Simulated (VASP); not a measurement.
# TiW (Fm-3m) in VASP: single point with PBE

Aim: the single point of TiW with PBE.

All numbers are computed with VASP 6.6.1; they aren't measurements. Logs are shortened: lines on timing, memory, paths and dates and some standing lists are left out, and cuts for length are marked.

## 1. The cell of the first run

Symmetry: Fm-3m, No. 225, cubic system. Conventional cell: a = 5.240 Å, b = 5.240 Å, c = 5.240 Å, α = 90.00°, β = 90.00°, γ = 90.00°. Ti (site symmetry m-3m) has 6 W at 2.62 Å within 3.5 Å. W (site symmetry m-3m) has 6 Ti at 2.62 Å within 3.5 Å.

The cell was generated, and may not be a known phase.

## 2. Single point, PBE, collinear spin

Contents of INCAR:

```
SYSTEM = TiW
PREC = Accurate ; ENCUT = 500
EDIFF = 1E-6 ; ISMEAR = 0
SIGMA = 0.1 ; LREAL = .False.
LASPH = .True. ; NELM = 200
ALGO = Normal ; ISIF = 2
LWAVE = .False. ; LCHARG = .True.
ISPIN = 2 ; MAGMOM = 1 0
LORBIT = 11 ; LMAXMIX = 4
GGA = PE ; LELF = .True.
LVHAR = .True. ; NBANDS = 24
GGA_COMPAT = .False.
```

Contents of KPOINTS:

```
Automatic mesh
0
Gamma
  6 6 6
  0 0 0
```

Contents of POSCAR:

```
TiW
1.0
    0.0000000000      2.6201496800      2.6201496800
    2.6201496800      0.0000000000      2.6201496800
    2.6201496800      2.6201496800      0.0000000000
Ti W
1 1
Direct
    0.0000000000      0.0000000000      0.0000000000
    0.5000000000      0.5000000000      0.5000000000
```

Potentials or basis: VASP PAW PBE potentials, release 64 (Ti_sv, W_sv).

On the command line:

```sh
$ cat potpaw_PBE.64/Ti_sv/POTCAR potpaw_PBE.64/W_sv/POTCAR > POTCAR
$ mpirun -np 1 vasp_std > vasp.out
```

OUTCAR:

```text
SYSTEM = TiW
   PREC = Accurate
   ENCUT = 500
   EDIFF = 1E-6
   ISMEAR = 0
   LREAL = .False.
   LASPH = .True.
   NELM = 200
   ISIF = 2
   ISPIN = 2
   LORBIT = 11
   GGA = PE

 ion  position               nearest neighbor table
   1  0.000  0.000  0.000-   2 2.62   2 2.62   2 2.62   2 2.62   2 2.62   2 2.62
   2  0.500  0.500  0.500-   1 2.62   1 2.62   1 2.62   1 2.62   1 2.62   1 2.62

  LATTYP: Found a face centered cubic cell.
 ALAT       =     5.2402993600

  Lattice vectors:

 A1 = (   0.0000000000,   2.6201496800,   2.6201496800)
 A2 = (   2.6201496800,   0.0000000000,   2.6201496800)
 A3 = (   2.6201496800,   2.6201496800,   0.0000000000)

Analysis of symmetry for initial positions (statically):
=====================================================================
 Subroutine PRICEL returns:
 Original cell was already a primitive cell.

 Routine SETGRP: Setting up the symmetry group for a
 face centered cubic supercell.

 Subroutine GETGRP returns: Found 48 space group operations
 (whereof 48 operations were pure point group operations)
 out of a pool of 48 trial point group operations.

The static configuration has the point symmetry O_h .

Analysis of symmetry for dynamics (positions and initial velocities):
=====================================================================
 Subroutine PRICEL returns:
 Original cell was already a primitive cell.

 Routine SETGRP: Setting up the symmetry group for a
 face centered cubic supercell.

 Subroutine GETGRP returns: Found 48 space group operations
 (whereof 48 operations were pure point group operations)
 out of a pool of 48 trial point group operations.

The dynamic configuration has the point symmetry O_h .

Analysis of structural, dynamic, and magnetic symmetry:
=====================================================================
 Subroutine PRICEL returns:
 Original cell was already a primitive cell.

 Routine SETGRP: Setting up the symmetry group for a
 face centered cubic supercell.

 Subroutine GETGRP returns: Found 48 space group operations
 (whereof 48 operations were pure point group operations)
 out of a pool of 48 trial point group operations.

The overall configuration has the point symmetry O_h .

 Subroutine INISYM returns: Found 48 space group operations
 (whereof 48 operations are pure point group operations),
 and found     1 'primitive' translations

----------------------------------------------------------------------------------------

                                     Primitive cell

  volume of cell :      35.9756

  direct lattice vectors                    reciprocal lattice vectors
     0.000000000  2.620149680  2.620149680    -0.190828793  0.190828793  0.190828793
     2.620149680  0.000000000  2.620149680     0.190828793 -0.190828793  0.190828793
     2.620149680  2.620149680  0.000000000     0.190828793  0.190828793 -0.190828793

  length of vectors
     3.705451213  3.705451213  3.705451213     0.330525164  0.330525164  0.330525164

  position of ions in fractional coordinates (direct lattice)
     0.000000000  0.000000000  0.000000000
     0.500000000  0.500000000  0.500000000

  ion indices of the primitive-cell ions
   primitive index   ion index
                 1           1
                 2           2

----------------------------------------------------------------------------------------

 KPOINTS: Automatic mesh

Automatic generation of k-mesh.
 Grid dimensions read from file:
 generate k-points for:    6    6    6

 Generating k-lattice:

  Cartesian coordinates                     Fractional coordinates (reciprocal lattice)
    -0.031804799  0.031804799  0.031804799     0.166666667  0.000000000  0.000000000
     0.031804799 -0.031804799  0.031804799     0.000000000  0.166666667  0.000000000
     0.031804799  0.031804799 -0.031804799     0.000000000  0.000000000  0.166666667

  Length of vectors
     0.055087527  0.055087527  0.055087527

  Shift w.r.t. Gamma in fractional coordinates (k-lattice)
     0.000000000  0.000000000  0.000000000

 Subroutine IBZKPT returns following result:
 ===========================================

 Found     16 irreducible k-points:

 Following reciprocal coordinates:
            Coordinates               Weight
  0.000000  0.000000  0.000000      1.000000
  0.166667  0.000000  0.000000      8.000000
  0.333333  0.000000  0.000000      8.000000
  0.500000  0.000000  0.000000      4.000000
  0.166667  0.166667  0.000000      6.000000
  0.333333  0.166667  0.000000     24.000000
[... 8 lines left out ...]
 -0.333333  0.333333  0.166667     24.000000
 -0.333333  0.500000  0.166667     12.000000
   k-points           NKPTS =     16   k-points in BZ     NKDIM =     16   number of bands    NBANDS=     24
   number of dos      NEDOS =    301   number of ions     NIONS =      2
   total plane-waves  NPLWV =  21952
   dimension x,y,z NGX =    28 NGY =   28 NGZ =   28
   dimension x,y,z NGXF=    56 NGYF=   56 NGZF=   56
   ions per type =               1   1
   NGX,Y,Z   is equivalent  to a cutoff of  12.56, 12.56, 12.56 a.u.
   NGXF,Y,Z  is equivalent  to a cutoff of  25.12, 25.12, 25.12 a.u.
 SYSTEM =  TiW
   PREC   = accura    normal or accurate (medium, high low for compatibility)
   ISTART =      0    job   : 0-new  1-cont  2-samecut
   ICHARG =      2    charge: 1-file 2-atom 10-const
   ISPIN  =      2    spin polarized calculation?
   LNONCOLLINEAR =      F non collinear calculations
   LSORBIT =      F    spin-orbit coupling
   LASPH  =      T    aspherical Exc in radial PAW
   ENCUT  =  500.0 eV  36.75 Ry    6.06 a.u.   6.76  6.76  6.76*2*pi/ulx,y,z
   NELM   =    200;   NELMIN=  2; NELMDL= -5     # of ELM steps
   EDIFF  = 0.1E-05   stopping-criterion for ELM
   LREAL  =      F    real-space projection
   EDIFFG = 0.1E-04   stopping-criterion for IOM
   NSW    =      0    number of steps for IOM
   IBRION =     -1    ionic relax: 0-MD 1-quasi-New 2-CG
   NFREE  =      0    steps in history (QN), initial steepest desc. (CG)
   ISIF   =      2    stress and relaxation
   ISYM   =      2    0-nonsym 1-usesym 2-fastsym
   POTIM  = 0.5000    time-step for ionic-motion
   TEBEG  =    0.0;   TEEND  =   0.0 temperature during run
   PSTRESS=    0.0 pullay stress
   NELECT =      26.0000    total number of electrons
   NUPDOWN=      -1.0000    fix difference up-down
   EMIN   =  10.00;   EMAX   =-10.00  energy-range for DOS
   EFERMI =   0.00;   METHOD = LEGACY
   ISMEAR =     0;   SIGMA  =   0.10  broadening in eV -4-tet -1-fermi 0-gaus
   EFERMI_NEDOS =   21; number of points for ismear=-14 and -15
   IALGO  =     38    algorithm
   IMIX   =      4    mixing-type and parameters
     AMIX     =   0.40;   BMIX     =  1.00
     AMIX_MAG =   1.60;   BMIX_MAG =  1.00
  volume/ion in A,a.u.               =      17.99       121.39
  Fermi-wavevector in a.u.,A,eV,Ry     =   1.469140  2.776272 29.366438  2.158372
  Thomas-Fermi vector in A             =   2.584553
   LORBIT       =     11    0 simple, 1 ext, 2 COOP (PROOUT), +10 PAW based schemes
   GGA     = PE    functional components
   LHFCALC =     F    Hartree Fock is set to
   AEXX    =    0.0000 exact exchange contribution
   IVDW    =     0    specifies the selected vdW correction
   LEPSILON=     F    determine dielectric tensor
   LRPA    =     F    only Hartree local field effects (RPA)
 spin polarized calculation
 Gauss-broadening in eV      SIGMA  =   0.10
  energy-cutoff  :      500.00
  volume of cell :       35.98
 maximum number of plane-waves:       941
   NGX = 13   NGY = 13   NGZ = 13

 number of electron      26.0000005 magnetization      -0.0048285

 number of electron      26.0000005 magnetization       0.0004319

 Free energy of the ion-electron system (eV)
  ---------------------------------------------------
  ext. energy  EPLUGINS =         0.00000000
  ---------------------------------------------------
  free energy    TOTEN  =       -18.55479629 eV

  energy without entropy =      -18.53221702  energy(sigma->0) =      -18.54350665

 E-fermi :   8.3100     XC(G=0): -12.0345

 val. band max:        8.3096731341   @ k =  -0.3333   0.3333   0.1667
 cond. band min:       8.3289028564   @ k =  -0.3333   0.1667   0.0000
 fundamental gap:      0.0192297223
 Fermi energy:         8.3099881576

 spin component 1

 k-point     1 :       0.0000    0.0000    0.0000
  band No.  band energies     occupation
      1     -65.1394      1.00000
      2     -47.9617      1.00000
      3     -29.3810      1.00000
      4     -29.3810      1.00000
      5     -29.3810      1.00000
      6     -24.1986      1.00000
[... 16 lines left out ...]
     23      20.2070      0.00000
     24      24.1921      0.00000

 k-point     2 :       0.1667    0.0000    0.0000
  band No.  band energies     occupation
      1     -65.1386      1.00000
      2     -47.9616      1.00000
      3     -29.3900      1.00000
      4     -29.3789      1.00000
      5     -29.3789      1.00000
      6     -24.2253      1.00000
[... 16 lines left out ...]
     23      21.3107      0.00000
     24      23.0242      0.00000

 k-point     3 :       0.3333    0.0000    0.0000
  band No.  band energies     occupation
      1     -65.1372      1.00000
      2     -47.9616      1.00000
      3     -29.4081      1.00000
      4     -29.3746      1.00000
      5     -29.3746      1.00000
      6     -24.2777      1.00000
[... 16 lines left out ...]
     23      21.7606      0.00000
     24      22.6570      0.00000
[... 298 lines left out ...]
 k-point    15 :      -0.3333    0.3333    0.1667
  band No.  band energies     occupation
      1     -65.1357      1.00000
      2     -47.9592      1.00000
      3     -29.4461      1.00000
      4     -29.4370      1.00000
      5     -29.3830      1.00000
      6     -24.2730      1.00000
[... 16 lines left out ...]
     23      22.9996      0.00000
     24      23.9088      0.00000

 k-point    16 :      -0.3333    0.5000    0.1667
  band No.  band energies     occupation
      1     -65.1355      1.00000
      2     -47.9581      1.00000
      3     -29.4740      1.00000
      4     -29.4424      1.00000
      5     -29.3948      1.00000
      6     -24.2515      1.00000
[... 16 lines left out ...]
     23      23.2330      0.00000
     24      24.1724      0.00000
 Fermi energy:         8.3099881576

 spin component 2

 k-point     1 :       0.0000    0.0000    0.0000
  band No.  band energies     occupation
      1     -65.1393      1.00000
      2     -47.9615      1.00000
      3     -29.3810      1.00000
      4     -29.3810      1.00000
      5     -29.3810      1.00000
      6     -24.1984      1.00000
[... 16 lines left out ...]
     23      20.2072      0.00000
     24      24.1922      0.00000

 k-point     2 :       0.1667    0.0000    0.0000
  band No.  band energies     occupation
      1     -65.1385      1.00000
      2     -47.9614      1.00000
      3     -29.3899      1.00000
      4     -29.3788      1.00000
      5     -29.3788      1.00000
      6     -24.2251      1.00000
[... 16 lines left out ...]
     23      21.3109      0.00000
     24      23.0244      0.00000

 k-point     3 :       0.3333    0.0000    0.0000
  band No.  band energies     occupation
      1     -65.1371      1.00000
      2     -47.9614      1.00000
      3     -29.4080      1.00000
      4     -29.3745      1.00000
      5     -29.3745      1.00000
      6     -24.2775      1.00000
[... 16 lines left out ...]
     23      21.7607      0.00000
     24      22.6572      0.00000
[... 298 lines left out ...]
 k-point    15 :      -0.3333    0.3333    0.1667
  band No.  band energies     occupation
      1     -65.1357      1.00000
      2     -47.9589      1.00000
      3     -29.4460      1.00000
      4     -29.4369      1.00000
      5     -29.3829      1.00000
      6     -24.2728      1.00000
[... 16 lines left out ...]
     23      22.9998      0.00000
     24      23.9090      0.00000

 k-point    16 :      -0.3333    0.5000    0.1667
  band No.  band energies     occupation
      1     -65.1354      1.00000
      2     -47.9579      1.00000
      3     -29.4739      1.00000
      4     -29.4423      1.00000
      5     -29.3947      1.00000
      6     -24.2513      1.00000
[... 16 lines left out ...]
     23      23.2332      0.00000
     24      24.1738      0.00000

------------------------ aborting loop because EDIFF is reached ----------------------------------------

  FORCE on cell =-STRESS in cart. coord.  units (eV):
  Direction    XX          YY          ZZ          XY          YZ          ZX
  --------------------------------------------------------------------------------------
  -------------------------------------------------------------------------------------
  Total       -0.0398340     -0.0398340     -0.0398340      0.0000000      0.0000000      0.0000000
  in kB       -1.7740119     -1.7740119     -1.7740119      0.0000000      0.0000000      0.0000000
  external PRESSURE =      -1.7740119 kB  Pullay stress =       0.0000000 kB

 VOLUME and BASIS-vectors are now :
 -----------------------------------------------------------------------------
  energy-cutoff  :      500.00
  volume of cell :       35.98
      direct lattice vectors                 reciprocal lattice vectors
     0.000000000  2.620149680  2.620149680    -0.190828793  0.190828793  0.190828793
     2.620149680  0.000000000  2.620149680     0.190828793 -0.190828793  0.190828793
     2.620149680  2.620149680  0.000000000     0.190828793  0.190828793 -0.190828793

 POSITION                                       TOTAL-FORCE (eV/Angst)
 -----------------------------------------------------------------------------------
      0.00000      0.00000      0.00000         0.000000     -0.000000     -0.000000
      2.62015      2.62015      2.62015        -0.000000      0.000000      0.000000
 -----------------------------------------------------------------------------------
    total drift:                                0.000000      0.000000      0.000000

  FREE ENERGIE OF THE ION-ELECTRON SYSTEM (eV)
  ---------------------------------------------------
  free  energy   TOTEN  =       -18.5547962907 eV

  energy  without entropy=      -18.5322170172  energy(sigma->0) =      -18.54350665

 total charge

# of ion       s       p       d       tot
------------------------------------------
    1        2.266   6.150   2.044  10.459
    2        2.452   6.117   3.487  12.057
--------------------------------------------------
tot          4.717  12.267   5.531  22.516

 magnetization (x)

# of ion       s       p       d       tot
------------------------------------------
    1        0.000   0.000   0.000   0.000
    2        0.000   0.000   0.000   0.000
--------------------------------------------------
tot          0.000   0.000   0.000   0.000
```

Wall time 79 s (1 thread of Intel Xeon 8481C, shared host); peak memory 0.18 GiB.

What came out:

| Item | Value |
| --- | --- |
| Free energy | -18.5548 eV |
| Pressure | -0.2 GPa |
| Band gap on the k mesh | zero (filled and empty bands overlap) |
| Net moment | 0.00 μB per cell |
| Valence electrons inside the program's atomic spheres | Ti 10.46; W 12.06 |

Caveat: spin-orbit coupling is left out, which moves the levels of the heavy elements.
